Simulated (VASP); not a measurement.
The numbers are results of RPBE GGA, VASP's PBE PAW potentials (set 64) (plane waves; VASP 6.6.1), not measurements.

VASP input:

POSCAR:
```
ZrS2
1
    1.8666000000    -3.2330460000     0.0000000000
    1.8666000000     3.2330460000     0.0000000000
    0.0000000000     0.0000000000     5.9364000000
Zr S
1 2
Direct
  0.0000000000   0.0000000000   0.0000000000
  0.3333330000   0.6666670000   0.2500000000
  0.6666670000   0.3333330000   0.7500000000
```

### KPOINTS
```
Automatic mesh
0
Gamma
6 6 4
0 0 0
```

INCAR:
```
# general
SYSTEM =ZrS2
PREC   =Accurate
ENCUT  =400
LREAL  =.FALSE.   # projection in real space or not
LASPH  =.TRUE.

# electronic loop
EDIFF  =1E-6   # SCF stop (eV)
NELM   =100
ALGO   =Normal
LMAXMIX=4

# smearing
ISMEAR =0
SIGMA  =0.05

# functional
GGA    =RP   # RPBE

# ions
ISIF   =2

# output
LWAVE  =.FALSE.
LCHARG =.FALSE.
```

POTCAR, in this order: Zr_sv S (PBE.64 set). Program: vasp_std.

What VASP printed:

### OSZICAR
```
       N       E                     dE             d eps       ncg     rms          rms(c)
DAV:   1     0.150435906287E+03    0.15044E+03   -0.10521E+04   768   0.113E+03
DAV:   2    -0.152126559123E+02   -0.16565E+03   -0.16325E+03  1040   0.284E+02
DAV:   3    -0.225288148126E+02   -0.73162E+01   -0.73065E+01  1392   0.589E+01
DAV:   4    -0.226364477128E+02   -0.10763E+00   -0.10762E+00  1064   0.664E+00
DAV:   5    -0.226416298009E+02   -0.51821E-02   -0.51820E-02  1232   0.951E-01    0.149E+01
DAV:   6    -0.203734330131E+02    0.22682E+01   -0.99865E+00   936   0.170E+01    0.827E+00
DAV:   7    -0.203387802959E+02    0.34653E-01   -0.63574E-01  1152   0.489E+00    0.403E+00
DAV:   8    -0.203493739015E+02   -0.10594E-01   -0.10404E-01  1064   0.224E+00    0.735E-01
DAV:   9    -0.203525534618E+02   -0.31796E-02   -0.13611E-02  1040   0.813E-01    0.502E-01
DAV:  10    -0.203532499505E+02   -0.69649E-03   -0.19136E-03  1056   0.320E-01    0.182E-01
DAV:  11    -0.203533944190E+02   -0.14447E-03   -0.28799E-04   976   0.110E-01    0.593E-02
DAV:  12    -0.203534801222E+02   -0.85703E-04   -0.13853E-04   960   0.849E-02    0.355E-02
DAV:  13    -0.203534883871E+02   -0.82649E-05   -0.11104E-05  1040   0.216E-02    0.142E-02
DAV:  14    -0.203534908261E+02   -0.24390E-05   -0.72022E-06   952   0.169E-02    0.317E-03
DAV:  15    -0.203534911085E+02   -0.28237E-06   -0.17882E-07   592   0.302E-03
   1 F= -.20353491E+02 E0= -.20353491E+02  d E =-.106385E-11
```

**OUTCAR**
```
------------------------ aborting loop because EDIFF is reached ----------------------------------------
  FORCE on cell =-STRESS in cart. coord.  units (eV):
  Direction    XX          YY          ZZ          XY          YZ          ZX
  --------------------------------------------------------------------------------------
  Total       -0.8896325     -0.8896325     -0.3932719      0.0000000     -0.0000000      0.0000000
  in kB      -19.8932127    -19.8932122     -8.7940157      0.0000000     -0.0000000      0.0000000
  external PRESSURE =     -16.1934802 kB  Pullay stress =       0.0000000 kB
  volume of cell :       71.65
      direct lattice vectors                 reciprocal lattice vectors
     1.866600000 -3.233046000  0.000000000     0.267866710 -0.154652919  0.000000000
     1.866600000  3.233046000  0.000000000     0.267866710  0.154652919  0.000000000
     0.000000000  0.000000000  5.936400000     0.000000000  0.000000000  0.168452261
 POSITION                                       TOTAL-FORCE (eV/Angst)
 -----------------------------------------------------------------------------------
      0.00000      0.00000      0.00000         0.000000      0.000000      0.000000
      1.86660      1.07768      1.48410         0.000000      0.000000     -0.615587
      1.86660     -1.07768      4.45230        -0.000000     -0.000000      0.615587
 -----------------------------------------------------------------------------------
    total drift:                               -0.000000     -0.000000      0.000000
  FREE ENERGIE OF THE ION-ELECTRON SYSTEM (eV)
  ---------------------------------------------------
  free  energy   TOTEN  =       -20.3534911085 eV

  energy  without entropy=      -20.3534911085  energy(sigma->0) =      -20.35349111
```
(Selected blocks of OUTCAR.)

The compound is ZrS2 in the 1T layered structure. The cell was not relaxed at this level. The run is one of a series of settings (GGA = RP against the base run), some of them coarse on purpose.
